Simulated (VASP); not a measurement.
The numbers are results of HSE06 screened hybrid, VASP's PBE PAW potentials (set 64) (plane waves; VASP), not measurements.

VASP ran on this input.

**INCAR**
```
! general
SYSTEM   = FeIn31P32
PREC     = Normal
ENCUT    = 400
LREAL    = Auto
LASPH    = .TRUE.
ISYM     = 0
NELECT   = 262.0

! electronic loop
EDIFF    = 1E-5
NELM     = 50
NELMIN   = 4
ALGO     = Normal
LMAXMIX  = 4

! smearing
ISMEAR   = 0
SIGMA    = 0.05

! functional
GGA      = PE
LHFCALC  = .TRUE.
AEXX     = 0.25
HFSCREEN = 0.2
PRECFOCK = Fast

! spin
ISPIN    = 2
MAGMOM   = 63*0.0 3.0

! ions
ISIF     = 0

! output
LWAVE    = .FALSE.
LCHARG   = .FALSE.
LORBIT   = 10
```

File POSCAR:
```
FeIn31P32
1
   11.9995217336     0.0000000000     0.0000000000
    0.0000000000    11.9995217336     0.0000000000
    0.0000000000     0.0000000000    11.9995217336
In P Fe
31 32 1
Direct
  0.4999719247   0.0003793992   0.0002413957
  0.7495615049   0.2500960898   0.0003053660
  0.7496786912   0.9997574678   0.2506234428
  0.0000672288   0.0001447303   0.0000388180
  0.2504859395   0.2505086251   0.0002183677
  0.4999805251   0.4999016733   0.0001000386
  0.7494910581   0.7495570719   0.0001187958
  0.2505197060   0.0002205902   0.2505451120
  0.5009817051   0.2537639006   0.2538626080
  0.7465805240   0.4993019619   0.2535780410
  0.5000184152   0.0000688123   0.5000395130
  0.7466554659   0.2535690469   0.4992776942
  0.7494450107   0.0002100560   0.7495800349
  0.9997588039   0.5000120661   0.0004151295
  0.2503591916   0.7498133716   0.0003742505
  0.0002519145   0.2504959248   0.2505470405
  0.2536218183   0.5010742302   0.2536454941
  0.4993051310   0.7465961315   0.2535808936
  0.9997587807   0.0001495671   0.4999643255
  0.2536056266   0.2535827961   0.5010323657
  0.7463026231   0.7462560207   0.5011482899
  0.2505492061   0.9997800768   0.7495442229
  0.4990983638   0.2534998207   0.7465772178
  0.7465699104   0.5005730651   0.7468599882
  0.9998471403   0.7498482775   0.2506451335
  0.0000754326   0.5000661993   0.4998929050
  0.2534135596   0.7466250885   0.4991916738
  0.0000110628   0.2504514843   0.7495574134
  0.2532061636   0.4993899706   0.7469783692
  0.5007406560   0.7466426256   0.7468172471
  0.0000248036   0.7497078464   0.7493672601
  0.6243284499   0.1262013318   0.1266979966
  0.8736594911   0.3755413473   0.1264820245
  0.8737322425   0.1263509795   0.3756627348
  0.1252073432   0.1252026574   0.1252473674
  0.3755050398   0.3754373878   0.1259533669
  0.6245614569   0.6245763746   0.1257647493
  0.8748465576   0.8748943641   0.1251792195
  0.3754847402   0.1258499228   0.3755563825
  0.6143646241   0.3861142375   0.3861782974
  0.8742333127   0.6247218743   0.3755761993
  0.6245387163   0.1258171515   0.6245415319
  0.8744349429   0.3754552375   0.6246460763
  0.8748251581   0.1251455979   0.8748504837
  0.1261493322   0.6244678942   0.1265232605
  0.3757942598   0.8739115821   0.1264222714
  0.1259044378   0.3754629091   0.3754997761
  0.3859981415   0.6143141793   0.3860898771
  0.6246327996   0.8742385663   0.3756790961
  0.1263031569   0.1261678027   0.6243083863
  0.3856346430   0.3861181159   0.6146517354
  0.6140431712   0.6139281883   0.6146594215
  0.8735740860   0.8738365483   0.6242686591
  0.3755911907   0.1262619014   0.8738051611
  0.6245929509   0.3751572100   0.8745321255
  0.8738336729   0.6243893763   0.8738341288
  0.1262382714   0.8739355666   0.3757795745
  0.1256686901   0.6246738936   0.6245402847
  0.3755239347   0.8742550878   0.6245723953
  0.1260827404   0.3757237920   0.8740642584
  0.3753255691   0.6247330373   0.8745656481
  0.6242380144   0.8739643738   0.8739415852
  0.1251620151   0.8748554609   0.8748615005
  0.4999009595   0.5000130618   0.5003009762
```

### KPOINTS
```
Regular mesh
0
G
  1 1 1
```

POTCAR, in this order: In P Fe (PBE.64 set). Program: vasp_gam. Read from the step before: WAVECAR.

The cell is charged, with a uniform compensating background. The supercell is sampled at Γ alone, which is coarse: total energies, pressure and levels can be off, energies of defects by several tenths of an eV.

Task: Estimate the energy per atom (σ→0), cell moment.

Result: 
```yaml
energy per atom (σ→0): -4.988 eV/atom
cell_moment: 6.00 μB
```

OSZICAR:
```
...
DAV:   5    -0.319229831225E+03    0.18030E-02   -0.46529E-02   936   0.690E-01    0.303E+00
DAV:   6    -0.319226485943E+03    0.33453E-02   -0.14831E-02   840   0.716E-01    0.136E+00
DAV:   7    -0.319226254342E+03    0.23160E-03   -0.18679E-03   920   0.158E-01    0.767E-01
DAV:   8    -0.319225866602E+03    0.38774E-03   -0.21936E-03   832   0.314E-01    0.636E-01
DAV:   9    -0.319225584717E+03    0.28189E-03   -0.21210E-03   824   0.313E-01    0.529E-01
DAV:  10    -0.319225584148E+03    0.56915E-06   -0.27892E-04   850   0.107E-01    0.367E-01
DAV:  11    -0.319225593846E+03   -0.96979E-05   -0.82887E-05   768   0.234E-02
   1 F= -.31922559E+03 E0= -.31922551E+03  d E =-.169752E-03  mag=     5.9999
```

The cell is a supercell with a defect, built from InP (zinc blende): Fe_In, charge -1. The cell's shape comes from a PBE relaxation. The moment of 6 μB fits high-spin Fe³⁺ (d⁵) with the extra electron spread over the host in parallel spin, not the high-spin Fe²⁺ (d⁶, 4 μB) expected for this charge. This run tried no other spin state, so it may not be the ground state.
